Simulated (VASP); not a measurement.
Method: PBEsol GGA, VASP's PBE PAW potentials (set 64) (plane waves; VASP 6.6.1). For the alloy's cell: Settings: 400 eV cut-off, 4×4×4 Γ-centred mesh, tetrahedra with Blöchl corrections, potentials Zn Te Cd.

```csv
end member,E (eV/atom),V (Å³/atom),gap (eV)
CdTe (zinc blende),-2.7442,34.08,0.66
ZnTe (zinc blende),-2.9576,27.88,1.24
```

An ordered cell with a fraction 0.75 of the second end member relaxes to

```
CELL_PARAMETERS angstrom
      6.16622     0.00000     0.00000
      0.00000     6.16622     0.00000
      0.00000     0.00000     6.16622
ATOMIC_POSITIONS crystal
  Zn 0.00000 0.00000 0.00000
  Zn 0.50000 0.50000 0.00000
  Zn 0.50000 0.00000 0.50000
  Te 0.25967 0.24033 0.24033
  Te 0.74033 0.75967 0.24033
  Te 0.74033 0.24033 0.75967
  Te 0.25967 0.75967 0.75967
  Cd 0.00000 0.50000 0.50000
```

Unless said otherwise, spin-orbit coupling is left out, though it shifts the bands of the heavy elements here.

Question: Estimate the mixing energy, the deviation from a linear volume and the gap.

Answer: Its energy is -2.8938 eV/atom, so the mixing energy is 10 meV/atom. The volume of 29.31 Å³/atom lies -0.4 % from the linear mean. The gap is 1.03 eV against a linear mean of 1.10 eV, a bowing parameter of 0.4 eV for this ordering.
